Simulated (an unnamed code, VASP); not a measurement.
## TiSe2 in two plane-wave programs

Wanted: the spread between two codes on one cell, functional and k mesh. The cell is taken from a series of runs on this material, whose earlier steps may have relaxed, scaled, displaced or heated it; both programs get it as it stands.

Method: plane waves, with VASP 6.6.1 beside it; PBEsol, in the unnamed code.

## 1. Set-up

The cell holds 3 atoms: 1 Ti and 2 Se. Its edges and angles: a = 3.639 Å, b = 3.639 Å, c = 29.927 Å, α = 90.0°, β = 90.0°, γ = 120.0°. Vacuum lies along c.

## 2. VASP: zone-centre phonons, PBEsol

Second derivatives magnify differences that forces hide, and they need a tight electronic threshold.

Lines of VASP's logs that name or quote its potential files are left out.

The input, INCAR:

```
SYSTEM = TiSe2
PREC = Accurate
ENCUT = 500
EDIFF = 1E-08
NELM = 120
ISMEAR = 1
SIGMA = 0.2
LREAL = .FALSE.
ALGO = Normal
GGA = PS
NBANDS = 18
LASPH = .TRUE.
LORBIT = 11
LWAVE = .FALSE.
LCHARG = .FALSE.
ISIF = 2
IBRION = 8
GGA_COMPAT = .FALSE.
NELMDL = -8
KPAR = 2
```

The input, POSCAR:

```
TiSe2
1.0
    3.6393211196      0.0000000000      0.0000000000
   -1.8196605598      3.1517445421      0.0000000000
    0.0000000000      0.0000000000     29.9272000000
Ti Se
1 2
Direct
    0.0000000000      0.0000000000      0.3341441899
    0.3333333333      0.6666666667      0.3833986854
    0.6666666667      0.3333333333      0.2848896944
```

The input, KPOINTS:

```
Automatic mesh
0
Gamma
15 15 1
0 0 0
```

PAW data sets: Ti_sv and Se (PBE family, release 64).

Command:

```sh
mpirun -np 2 vasp_std
```

Numbers of over 12 decimals in the logs are rounded to 6 here.

The log of the run:

```text
[banner, memory and clock lines left out]
running    2 mpi-ranks, on    1 nodes
 distrk:  each k-point on    1 cores,    2 groups
 distr:  one band on    1 cores,    1 groups

 POSCAR found type information on POSCAR TiSe
 POSCAR found :  2 types and       3 ions
|                                                                             |
|               ----> ADVICE to this user running VASP <----                  |
|                                                                             |
|     You enforced a specific xc type in the INCAR file but a different       |
|     [... a line on the potential file left out ...]
|     I HOPE YOU KNOW WHAT YOU ARE DOING!                                     |
|                                                                             |

 LDA part: xc-table for (Slater+PW92), standard interpolation
 POSCAR, INCAR and KPOINTS ok, starting setup
 FFT: planning ... GRIDC
 FFT: planning ... GRID_SOFT
 FFT: planning ... GRID
 WAVECAR not read
 entering main loop
       N       E                     dE             d eps       ncg     rms          rms(c)
DAV:   1     0.166655682274E+03    0.16666E+03   -0.10157E+04  1188   0.952E+02
DAV:   2     0.342083414593E+01   -0.16323E+03   -0.15991E+03  1268   0.231E+02
DAV:   3    -0.216248197858E+02   -0.25046E+02   -0.24975E+02  1746   0.830E+01
DAV:   4    -0.226786280941E+02   -0.10538E+01   -0.10512E+01  1368   0.168E+01
DAV:   5    -0.227770474654E+02   -0.98419E-01   -0.98397E-01  1526   0.380E+00
DAV:   6    -0.227778700951E+02   -0.82263E-03   -0.82259E-03  1392   0.463E-01
DAV:   7    -0.227778987419E+02   -0.28647E-04   -0.28646E-04  1494   0.722E-02
DAV:   8    -0.227778989847E+02   -0.24282E-06   -0.24248E-06  1400   0.782E-03    0.123E+01
DAV:   9    -0.208312079888E+02    0.19467E+01   -0.33878E+01  1234   0.445E+01    0.124E+01
DAV:  10    -0.199670427353E+02    0.86417E+00   -0.32375E+01  1304   0.374E+01    0.591E+00
DAV:  11    -0.192744248448E+02    0.69262E+00   -0.38724E+00  1042   0.159E+01    0.145E+00
DAV:  12    -0.192719712687E+02    0.24536E-02   -0.11887E-01  1174   0.270E+00    0.987E-01
DAV:  13    -0.192624327478E+02    0.95385E-02   -0.37691E-02  1216   0.137E+00    0.330E-01
DAV:  14    -0.192615936286E+02    0.83912E-03   -0.23017E-03  1246   0.408E-01    0.135E-01
[...]
DAV:  24    -0.192618884821E+02   -0.93250E-05   -0.55112E-07  1132   0.482E-03    0.976E-04
DAV:  25    -0.192618931063E+02   -0.46242E-05   -0.17681E-07  1216   0.194E-03    0.411E-04
DAV:  26    -0.192618959950E+02   -0.28887E-05   -0.11177E-07  1112   0.152E-03    0.404E-04
DAV:  27    -0.192618965009E+02   -0.50592E-06   -0.57050E-09   988   0.414E-04    0.262E-04
DAV:  28    -0.192618971839E+02   -0.68294E-06   -0.10678E-08   958   0.475E-04    0.115E-04
DAV:  29    -0.192618973060E+02   -0.12215E-06   -0.18176E-10   850   0.225E-04    0.579E-05
DAV:  30    -0.192618973788E+02   -0.72828E-07    0.63988E-10   786   0.103E-04    0.190E-05
DAV:  31    -0.192618973883E+02   -0.94342E-08    0.11274E-09   640   0.560E-05
   1 F= -.19261897E+02 E0= -.19263554E+02  d E =0.496849E-02
 Linear response reoptimize wavefunctions to high precision
DAV:   1    -0.192618973917E+02   -0.34352E-08    0.11605E-09   720   0.269E-05
DAV:   2    -0.192618973917E+02    0.54570E-11    0.11775E-09   648   0.101E-05
DAV:   3    -0.192618973917E+02   -0.72760E-11    0.11830E-09   626   0.516E-06
 Linear response DOF=           4
 Linear response progress:
  Degree of freedom:   1/  4
       N       E                     dE             d eps       ncg     rms          rms(c)
RMM:   1    -0.713682782571E+00   -0.71368E+00    0.14585E+01  2316   0.134E+02
RMM:   2    -0.687279062567E+00    0.26404E-01   -0.34412E-01  3960   0.465E+00    0.232E-01
RMM:   3    -0.684137358362E+00    0.31417E-02   -0.23424E-02  4560   0.101E+00    0.120E-01
RMM:   4    -0.683972129428E+00    0.16523E-03   -0.14920E-02  5310   0.481E-01    0.344E-02
RMM:   5    -0.685192407998E+00   -0.12203E-02   -0.10277E-03  5576   0.171E-01    0.162E-02
RMM:   6    -0.685733356877E+00   -0.54095E-03   -0.36192E-04  5434   0.825E-02    0.115E-02
RMM:   7    -0.685803171787E+00   -0.69815E-04   -0.66277E-05  5399   0.407E-02    0.202E-03
RMM:   8    -0.685846333341E+00   -0.43162E-04   -0.31311E-05  5989   0.214E-02    0.776E-04
RMM:   9    -0.685861352166E+00   -0.15019E-04   -0.16073E-05  6074   0.115E-02    0.342E-04
RMM:  10    -0.685868895140E+00   -0.75430E-05   -0.12571E-05  6179   0.717E-03    0.154E-04
RMM:  11    -0.685872374541E+00   -0.34794E-05   -0.91880E-06  6060   0.471E-03    0.695E-05
RMM:  12    -0.685872954477E+00   -0.57994E-06   -0.73266E-06  6190   0.343E-03    0.435E-05
RMM:  13    -0.685874351024E+00   -0.13965E-05   -0.57630E-06  6036   0.265E-03    0.326E-05
RMM:  14    -0.685878060385E+00   -0.37094E-05   -0.48384E-06  5588   0.219E-03    0.832E-05
RMM:  15    -0.685875139976E+00    0.29204E-05   -0.39604E-06  5571   0.187E-03    0.333E-05
RMM:  16    -0.685875279770E+00   -0.13979E-06   -0.32370E-06  6051   0.159E-03    0.365E-05
RMM:  17    -0.685875309219E+00   -0.29450E-07   -0.26813E-06  6166   0.139E-03    0.560E-05
RMM:  18    -0.685876018089E+00   -0.70887E-06   -0.23088E-06  5328   0.125E-03    0.421E-05
RMM:  19    -0.685875987470E+00    0.30618E-07   -0.19338E-06  5976   0.111E-03    0.445E-05
RMM:  20    -0.685876078270E+00   -0.90799E-07   -0.16770E-06  5964   0.101E-03    0.481E-05
 first order change of Fermi-energy   0.24951E-02
 force on displaced ion       1 direction 1 :  -2.207   0.000   0.000
 Linear response progress:
  Degree of freedom:   2/  4
       N       E                     dE             d eps       ncg     rms          rms(c)
RMM:   1    -0.811201353183E+00   -0.81120E+00    0.18446E+01   976   0.137E+02
RMM:   2    -0.785766857942E+00    0.25434E-01   -0.27460E-01  1597   0.398E+00    0.251E-01
RMM:   3    -0.782208063852E+00    0.35588E-02   -0.27655E-02  1852   0.978E-01    0.134E-01
RMM:   4    -0.782087120128E+00    0.12094E-03   -0.17825E-02  2018   0.452E-01    0.480E-02
RMM:   5    -0.782908525416E+00   -0.82141E-03   -0.13414E-03  2294   0.168E-01    0.317E-02
RMM:   6    -0.783939730997E+00   -0.10312E-02   -0.39135E-04  1978   0.853E-02    0.709E-03
RMM:   7    -0.783986668181E+00   -0.46937E-04   -0.12721E-04  2217   0.446E-02    0.606E-03
RMM:   8    -0.783980907286E+00    0.57609E-05   -0.70243E-05  2205   0.258E-02    0.164E-03
RMM:   9    -0.783981280763E+00   -0.37348E-06   -0.32560E-05  2358   0.161E-02    0.995E-04
RMM:  10    -0.784009888818E+00   -0.28608E-04   -0.30942E-05  2313   0.113E-02    0.353E-04
RMM:  11    -0.784023584473E+00   -0.13696E-04   -0.12288E-05  2233   0.894E-03    0.287E-04
RMM:  12    -0.784017149494E+00    0.64350E-05   -0.11292E-05  2343   0.720E-03    0.109E-04
RMM:  13    -0.784018118411E+00   -0.96892E-06   -0.24425E-06  2221   0.618E-03    0.659E-05
RMM:  14    -0.784016682956E+00    0.14355E-05   -0.34037E-06  2325   0.533E-03    0.738E-05
[...]
RMM:  19    -0.784018407596E+00   -0.13551E-06    0.39231E-06  2546   0.280E-03    0.406E-04
RMM:  20    -0.784018537508E+00   -0.12991E-06    0.46088E-06  2290   0.252E-03    0.476E-04
RMM:  21    -0.784018790956E+00   -0.25345E-06   -0.11453E-06  2331   0.226E-03    0.548E-04
RMM:  22    -0.784018811902E+00   -0.20945E-07    0.11887E-06  2309   0.207E-03    0.602E-04
RMM:  23    -0.784018888795E+00   -0.76893E-07   -0.13209E-06  2365   0.188E-03    0.650E-04
RMM:  24    -0.784018974247E+00   -0.85452E-07   -0.49339E-06  2324   0.173E-03    0.677E-04
RMM:  25    -0.784019031447E+00   -0.57200E-07   -0.53525E-06  2218   0.160E-03    0.727E-04
RMM:  26    -0.784019041720E+00   -0.10273E-07   -0.28800E-06  2364   0.149E-03    0.714E-04
 first order change of Fermi-energy   0.18355E-02
 force on displaced ion       1 direction 3 :  -0.000   0.000  -9.896
 Linear response progress:
  Degree of freedom:   3/  4
       N       E                     dE             d eps       ncg     rms          rms(c)
RMM:   1    -0.827045023550E-01   -0.82705E-01   -0.74095E-03 10073   0.149E+00
RMM:   2    -0.772386603211E-01    0.54658E-02   -0.53123E-03  7898   0.388E-01    0.766E-02
RMM:   3    -0.775626786736E-01   -0.32402E-03   -0.12676E-03  9278   0.141E-01    0.446E-02
RMM:   4    -0.779757872488E-01   -0.41311E-03   -0.31527E-04  9185   0.833E-02    0.867E-03
RMM:   5    -0.779554055635E-01    0.20382E-04   -0.96895E-05 10046   0.375E-02    0.515E-03
RMM:   6    -0.779613584525E-01   -0.59529E-05   -0.19165E-05 10070   0.168E-02    0.266E-03
RMM:   7    -0.779680145006E-01   -0.66560E-05   -0.25566E-06  9665   0.920E-03    0.253E-03
RMM:   8    -0.779713186915E-01   -0.33042E-05   -0.25655E-06  9583   0.526E-03    0.861E-04
RMM:   9    -0.779728222041E-01   -0.15035E-05    0.18298E-06 10757   0.267E-03    0.272E-04
RMM:  10    -0.779732805163E-01   -0.45831E-06    0.44755E-07 10926   0.127E-03    0.124E-04
RMM:  11    -0.779735292569E-01   -0.24874E-06    0.47540E-07 10973   0.683E-04    0.301E-05
RMM:  12    -0.779734395213E-01    0.89736E-07    0.97590E-08 10963   0.381E-04    0.196E-05
RMM:  13    -0.779734184924E-01    0.21029E-07   -0.36507E-08 10880   0.228E-04    0.837E-06
RMM:  14    -0.779734214418E-01   -0.29494E-08    0.33484E-08 11050   0.141E-04    0.763E-06
 first order change of Fermi-energy   0.43657E-03
 force on displaced ion       2 direction 1 :  -3.279   0.001   0.002
 Linear response progress:
  Degree of freedom:   4/  4
       N       E                     dE             d eps       ncg     rms          rms(c)
RMM:   1    -0.125485762243E+00   -0.12549E+00    0.12469E-03  2394   0.152E+00
RMM:   2    -0.119297930048E+00    0.61878E-02   -0.48581E-03  1974   0.371E-01    0.112E-01
RMM:   3    -0.119501871153E+00   -0.20394E-03   -0.90048E-04  1931   0.198E-01    0.113E-01
RMM:   4    -0.119460438240E+00    0.41433E-04   -0.39229E-04  1988   0.142E-01    0.502E-02
RMM:   5    -0.119578513879E+00   -0.11808E-03   -0.16086E-04  2232   0.651E-02    0.146E-02
RMM:   6    -0.119586562176E+00   -0.80483E-05   -0.47438E-05  2397   0.338E-02    0.112E-02
RMM:   7    -0.119564016207E+00    0.22546E-04   -0.97576E-06  2168   0.182E-02    0.276E-03
RMM:   8    -0.119566421631E+00   -0.24054E-05   -0.59132E-06  2438   0.857E-03    0.151E-03
RMM:   9    -0.119566650262E+00   -0.22863E-06    0.94799E-07  2447   0.381E-03    0.116E-03
RMM:  10    -0.119566829417E+00   -0.17915E-06   -0.10426E-06  2242   0.296E-03    0.790E-04
RMM:  11    -0.119566940089E+00   -0.11067E-06    0.12115E-06  2397   0.160E-03    0.217E-04
RMM:  12    -0.119566487450E+00    0.45264E-06   -0.71620E-07  2311   0.922E-04    0.151E-04
RMM:  13    -0.119566321503E+00    0.16595E-06   -0.69699E-07  2437   0.517E-04    0.134E-04
RMM:  14    -0.119566305121E+00    0.16382E-07   -0.14686E-07  2467   0.302E-04    0.407E-05
RMM:  15    -0.119566314499E+00   -0.93782E-08    0.21561E-10  2305   0.218E-04    0.251E-05
 first order change of Fermi-energy  -0.44783E+00
 force on displaced ion       2 direction 3 :   0.000  -0.000  -7.389
 Linear response finished
```

From OUTCAR (step 2):

```text
ion  position               nearest neighbor table
   1  0.000  0.000  0.334-   2 2.57   3 2.57   2 2.57   3 2.57   3 2.57   2 2.57
   2  0.333  0.667  0.383-   1 2.57   1 2.57   1 2.57
   3  0.667  0.333  0.285-   1 2.57   1 2.57   1 2.57

  LATTYP: Found a hexagonal cell.
 ALAT       =     3.6393211196
 C/A-ratio  =     8.2232919318

 Subroutine GETGRP returns: Found 12 space group operations
 (whereof  6 operations were pure point group operations)

The static configuration has the point symmetry C_3v.
 The point group associated with its full space group is D_3d.

 Found     27 irreducible k-points:

   k-points           NKPTS =     27   k-points in BZ     NKDIM =     27   number of bands    NBANDS=     18

   dimension x,y,z NGX =    28 NGY =   28 NGZ =  224
   dimension x,y,z NGXF=    56 NGYF=   56 NGZF=  448

   ENCUT  =  500.0 eV  36.75 Ry    6.06 a.u.   6.64  6.64 54.56*2*pi/ulx,y,z

   NELECT =      24.0000    total number of electrons

 k-points in reciprocal lattice and weights: Automatic mesh
   0.00000000  0.00000000  0.00000000       0.004
   0.06666667  0.00000000  0.00000000       0.027
   0.13333333  0.00000000  0.00000000       0.027
   0.20000000  0.00000000  0.00000000       0.027
   0.26666667  0.00000000  0.00000000       0.027
   0.33333333  0.00000000  0.00000000       0.027
   0.40000000  0.00000000  0.00000000       0.027
   0.46666667  0.00000000  0.00000000       0.027
   0.06666667  0.06666667  0.00000000       0.027
[...]
0.33333333  0.26666667  0.00000000       0.053
   0.33333333  0.33333333  0.00000000       0.009

 average (electrostatic) potential at core
       1 -85.1986       2 -61.2427       3 -61.2427

  Total       -2.2908442     -2.2908442      0.0578611      0.0000000     -0.0000000      0.0000000
  in kB      -10.6922393    -10.6922393      0.2700598      0.0000000     -0.0000000      0.0000000
  external PRESSURE =      -7.0381396 kB  Pullay stress =       0.0000000 kB

  energy-cutoff  :      500.00
  volume of cell :      343.27
      direct lattice vectors                 reciprocal lattice vectors
     3.639321120  0.000000000  0.000000000     0.274776522  0.158642299  0.000000000
    -1.819660560  3.151744542  0.000000000     0.000000000  0.317284598  0.000000000
     0.000000000  0.000000000 29.927200000     0.000000000  0.000000000  0.033414419

 POSITION                                       TOTAL-FORCE (eV/Angst)
 -----------------------------------------------------------------------------------
      0.00000      0.00000     10.00000         0.000000      0.000000      0.000000
     -0.00000      2.10116     11.47405         0.000000     -0.000000      0.023873
      1.81966      1.05058      8.52595        -0.000000      0.000000     -0.023873
 -----------------------------------------------------------------------------------
    total drift:                                0.000000     -0.000000      0.000033

 Eigenvectors and eigenvalues of the dynamical matrix
 ----------------------------------------------------

   1 f  =    8.115267 THz    50.989726 2PiTHz  270.696166 cm-1    33.562032 meV
             X         Y         Z           dx          dy          dz
      0.000000  0.000000 10.000000    -0.000000    0.000000   -0.875776
     -0.000000  2.101163 11.474049    -0.000000    0.000000    0.341333
      1.819661  1.050582  8.525951     0.000000   -0.000000    0.341333

   2 f  =    5.513470 THz    34.642153 2PiTHz  183.909557 cm-1    22.801869 meV
             X         Y         Z           dx          dy          dz
      0.000000  0.000000 10.000000    -0.000000    0.000000   -0.000000
     -0.000000  2.101163 11.474049    -0.000000    0.000000    0.707107
      1.819661  1.050582  8.525951     0.000000   -0.000000   -0.707107

   3 f  =    4.114291 THz    25.850853 2PiTHz  137.237979 cm-1    17.015333 meV
             X         Y         Z           dx          dy          dz
      0.000000  0.000000 10.000000     0.000000    0.000000    0.000000
     -0.000000  2.101163 11.474049     0.707107   -0.000005   -0.000000
      1.819661  1.050582  8.525951    -0.707107    0.000005   -0.000000

   4 f  =    4.114291 THz    25.850853 2PiTHz  137.237979 cm-1    17.015333 meV
             X         Y         Z           dx          dy          dz
      0.000000  0.000000 10.000000     0.000000   -0.000000   -0.000000
     -0.000000  2.101163 11.474049     0.000005    0.707107   -0.000000
      1.819661  1.050582  8.525951    -0.000005   -0.707107    0.000000

   5 f  =    3.825472 THz    24.036147 2PiTHz  127.603998 cm-1    15.820872 meV
             X         Y         Z           dx          dy          dz
      0.000000  0.000000 10.000000     0.877337    0.000071    0.000000
     -0.000000  2.101163 11.474049    -0.339323   -0.000028   -0.000000
      1.819661  1.050582  8.525951    -0.339323   -0.000028   -0.000000

   6 f  =    3.825472 THz    24.036147 2PiTHz  127.603998 cm-1    15.820872 meV
             X         Y         Z           dx          dy          dz
      0.000000  0.000000 10.000000    -0.000071    0.877337   -0.000000
     -0.000000  2.101163 11.474049     0.000028   -0.339323   -0.000000
      1.819661  1.050582  8.525951     0.000028   -0.339323    0.000000

   7 f/i=    0.003489 THz     0.021920 2PiTHz    0.116371 cm-1     0.014428 meV
             X         Y         Z           dx          dy          dz
      0.000000  0.000000 10.000000    -0.000000    0.000000   -0.482718
     -0.000000  2.101163 11.474049    -0.000000    0.000000   -0.619267
      1.819661  1.050582  8.525951    -0.000000    0.000000   -0.619267

   8 f/i=    0.010760 THz     0.067610 2PiTHz    0.358932 cm-1     0.044502 meV
             X         Y         Z           dx          dy          dz
      0.000000  0.000000 10.000000    -0.316004   -0.361139   -0.000000
     -0.000000  2.101163 11.474049    -0.408522   -0.466872   -0.000000
      1.819661  1.050582  8.525951    -0.408522   -0.466872   -0.000000

   9 f/i=    0.010760 THz     0.067610 2PiTHz    0.358932 cm-1     0.044502 meV
             X         Y         Z           dx          dy          dz
      0.000000  0.000000 10.000000     0.361139   -0.316004   -0.000000
     -0.000000  2.101163 11.474049     0.466872   -0.408522   -0.000000
      1.819661  1.050582  8.525951     0.466872   -0.408522   -0.000000

 ELASTIC MODULI CONTR FROM IONIC RELAXATION (kBar)
 Direction    XX          YY          ZZ          XY          YZ          ZX
 --------------------------------------------------------------------------------
 XX         -66.2310    -51.1499   -107.7028      0.0000     29.8526     -0.0000
 YY         -51.1499    -66.2310   -107.7028      0.0000    -29.8526     -0.0000
 ZZ        -107.7028   -107.7028   -197.6453      0.0000      0.0000     -0.0000
 XY           0.0000      0.0000      0.0000     -7.5405     -0.0000     26.7770
 YZ          29.8526    -29.8526      0.0000     -0.0000   -118.1849      0.0000
 ZX          -0.0000     -0.0000     -0.0000     26.7770      0.0000    -95.0867
 --------------------------------------------------------------------------------
```

This run has no spin polarisation, so a moment on Ti, if there is one, isn't seen.

[end of part 1 of 2]

[Lines on the potential files, build, host, timing and source positions are cut from VASP's logs without a mark.]

[Logs are printed without paths, hosts, clocks, repeated set-up lines and the standing remarks that a program may print on its own settings, such as how far it seeks lower states.]

[Hosts, paths, dates, database ids (printed as entryN), source tags and the programs' standing remarks are cut or masked in the printed files.]

[VASP runs that did not converge can be left out without a line of their own.]
